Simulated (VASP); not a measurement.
Energy against volume of K₂S (antifluorite). Method: r2SCAN meta-GGA, VASP's PBE PAW potentials (set 64) (plane waves; VASP). Run with 520 eV cut-off, 5×5×5 Γ-centred mesh, Gaussian smearing of 0.050 eV, potentials K_sv S.

```
V (Å³/atom)  E (eV/atom)
-----------  -----------
31.869          -7.92872
32.886          -7.93550
33.903          -7.93770
34.921          -7.93601
```

Fit these four points and predict the energy of the run at 35.938 Å³/atom.

A cubic in V^(−2/3), the third-order Birch-Murnaghan form, passes through the four points with V0 = 33.94 Å³/atom and B0 = 20 GPa, and gives -7.9310 eV/atom there. The run gave -7.9310 eV/atom, -0.0 meV/atom from the fit; all five points give B0 = 20 GPa.

The compound is K2S in the antifluorite structure. It was relaxed first.
